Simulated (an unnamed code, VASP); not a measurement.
# One calculation of NaGaF2, two programs

```
CELL_PARAMETERS angstrom
3.32073 0.00000 0.00000
-1.66037 2.87584 0.00000
0.00000 0.00000 5.33372
ATOMIC_POSITIONS crystal
Na 0.00000 0.00000 0.00000
Ga 0.00000 0.00000 0.50000
F 0.33333 0.66667 0.65582
F 0.66667 0.33333 0.34418
```

Alike in both runs: task relaxation of cell and atoms; functional PBE; k mesh 6 × 6 × 4; occupations gaussian, width 0.1 eV; no spin polarisation.

|  | VASP | unnamed code |
| --- | --- | --- |
| version | VASP 6.6.1 | unnamed code |
| potentials or method | VASP PAW PBE potentials, release 64 (Na_pv, Ga_d, F) | scalar-relativistic, plane waves, PAW |
| plane-wave cutoff (eV) | 600 | 420 |
| valence electrons in the cell | 34 | 36 |

VASP gave:

```
gap on the k mesh at the Fermi level, each at its own relaxed structure (eV) : 2.26
relaxed volume (Å³/atom)                                                     : 15.13
relaxed cell length with the largest relative difference (Å)                 : 6.224
energy change over the relaxation (meV/atom)                                 : -908
```

Task: What did the unnamed code give for the same quantities?

Result: gap on the k mesh at the Fermi level, each at its own relaxed structure (eV): 2.23; relaxed volume (Å³/atom): 15.17; relaxed cell length with the largest relative difference (Å): 6.259; energy change over the relaxation (meV/atom): -903.

The two sets of potentials don't hold the same shells in valence.

Caveats: the volume moved by over 15 % (VASP). A k mesh can miss the band edges. As with any semilocal functional, this PBE gap is likely too small.

Time and hardware:

- unnamed code: 22 s of wall time on 1 thread of an Arm Neoverse V2, started by `dft run input.yaml --threads 1 --pin off --max-ram 2048MiB --backend cpu --events-out ev --progress --plain --runs-dir out`.

Each time is that of a single run on a host shared with other jobs, which can slow it. The unnamed code's time covers its whole relaxation, of 13 steps. The unnamed code was a development build.
